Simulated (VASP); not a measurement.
Level of theory: LDA (Ceperley-Alder, Perdew-Zunger), VASP's LDA PAW potentials (set 64) (plane waves; VASP).

A VASP calculation is set up with these files.

KPOINTS:
```
k-points along high-symmetry lines
10
Line-mode
Reciprocal
  0.000000   0.000000   0.000000 ! GAMMA
  0.000000   0.500000   0.000000 ! X

  0.000000   0.500000   0.000000 ! X
  0.500000   0.500000   0.000000 ! M

  0.500000   0.500000   0.000000 ! M
  0.000000   0.000000   0.000000 ! GAMMA

  0.000000   0.000000   0.000000 ! GAMMA
  0.000000   0.000000   0.500000 ! Z

  0.000000   0.000000   0.500000 ! Z
  0.000000   0.500000   0.500000 ! R

  0.000000   0.500000   0.500000 ! R
  0.500000   0.500000   0.500000 ! A

  0.500000   0.500000   0.500000 ! A
  0.000000   0.000000   0.500000 ! Z

  0.000000   0.500000   0.000000 ! X
  0.000000   0.500000   0.500000 ! R

  0.500000   0.500000   0.000000 ! M
  0.500000   0.500000   0.500000 ! A
```

POSCAR:
```
ZrSiTe
1
    3.6983214183     0.0000000000     0.0000000000
    0.0000000000     3.6983214183    -0.0000000000
    0.0000000000    -0.0000000000     8.8602828055
Zr Si Te
2 2 2
Direct
  0.0000000000   0.5000000000   0.2643580153
  0.5000000000   0.0000000000   0.7356419847
  0.5000000000   0.5000000000   0.5000000000
  0.0000000000   0.0000000000   0.5000000000
  0.5000000000   0.0000000000   0.1292082795
  0.0000000000   0.5000000000   0.8707917205
```

### INCAR
```
SYSTEM = ZrSiTe
PREC = Accurate; ENCUT = 400; LREAL = .False.
LASPH = .True.; ICHARG = 11
EDIFF = 1E-7; NELM = 100; ALGO = Normal
LMAXMIX = 4
ISMEAR = 0; SIGMA = 0.05
LWAVE = .False.; LCHARG = .False.; LORBIT = 11
```

POTCAR, in this order: Zr_sv Si Te (LDA.64 set). Program: vasp_std. Read from the step before: CHGCAR.

What VASP printed:

OSZICAR:
```
       N       E                     dE             d eps       ncg     rms          rms(c)
DAV:   1     0.283088408670E+03    0.28309E+03   -0.18691E+04  4768   0.127E+03
DAV:   2    -0.178005120938E+02   -0.30089E+03   -0.29727E+03  5626   0.341E+02
DAV:   3    -0.414702438093E+02   -0.23670E+02   -0.23383E+02  7924   0.734E+01
DAV:   4    -0.429245779764E+02   -0.14543E+01   -0.14524E+01  6630   0.177E+01
DAV:   5    -0.429857526466E+02   -0.61175E-01   -0.61165E-01  7102   0.296E+00
DAV:   6    -0.429866323542E+02   -0.87971E-03   -0.87956E-03  6574   0.405E-01
DAV:   7    -0.429866498738E+02   -0.17520E-04   -0.17517E-04  7062   0.545E-02
DAV:   8    -0.429866502557E+02   -0.38192E-06   -0.38184E-06  6540   0.826E-03
DAV:   9    -0.429866502644E+02   -0.87120E-08   -0.93724E-08  5534   0.115E-03
   1 F= -.42986650E+02 E0= -.42986439E+02  d E =-.422031E-03
```

OUTCAR:
```
 val. band max:        9.6995229501   @ k =   0.0000   0.2778   0.5000

 cond. band min:       9.7735697717   @ k =   0.0000   0.4444   0.5000



 k-point     1 :       0.0000    0.0000    0.0000
  band No.  band energies     occupation
      1     -38.8807      2.00000
      2     -38.8802      2.00000
      3     -17.1714      2.00000
      4     -17.1447      2.00000
      5     -17.0800      2.00000
      6     -17.0800      2.00000
      7     -17.0777      2.00000
      8     -17.0777      2.00000
      9      -3.6701      2.00000
     10      -1.9771      2.00000
     11      -0.9816      2.00000
     12       4.5931      2.00000
     13       5.6167      2.00000
     14       6.4979      2.00000
     15       6.9260      2.00000
     16       6.9260      2.00000
     17       7.7240      2.00000
     18       7.7703      2.00000
     19       7.7703      2.00000
     20       8.7460      2.00000
     21       8.7460      2.00000
     22       9.0813      2.00000
     23      10.3317      0.00000
     24      10.5989      0.00000
     25      11.3511      0.00000
     26      11.5351      0.00000

 k-point     2 :       0.0000    0.0556    0.0000
  band No.  band energies     occupation
      1     -38.8804      2.00000
      2     -38.8800      2.00000
      3     -17.1704      2.00000
      4     -17.1442      2.00000
      5     -17.0854      2.00000
      6     -17.0833      2.00000
      7     -17.0794      2.00000
      8     -17.0772      2.00000
      9      -3.6400      2.00000
     10      -1.9571      2.00000
     11      -0.9551      2.00000
     12       4.6259      2.00000
     13       5.5361      2.00000
     14       6.2348      2.00000
     15       6.9486      2.00000
     16       6.9515      2.00000
     17       7.6686      2.00000
     18       7.7592      2.00000
     19       7.8098      2.00000
     20       8.6950      2.00000
     21       8.7136      2.00000
     22       9.1719      2.00000
     23      10.3739      0.00000
...
```

The density is held fixed in this step, so its total energy and stress have no physical meaning. Unless said otherwise, spin-orbit coupling is left out, though it shifts the bands of the heavy elements here.

The structure comes from a computed database's ZrSiTe entry (P4/nmm); how it stands against other phases isn't given here. It was relaxed first, which changed the volume by -12 %.
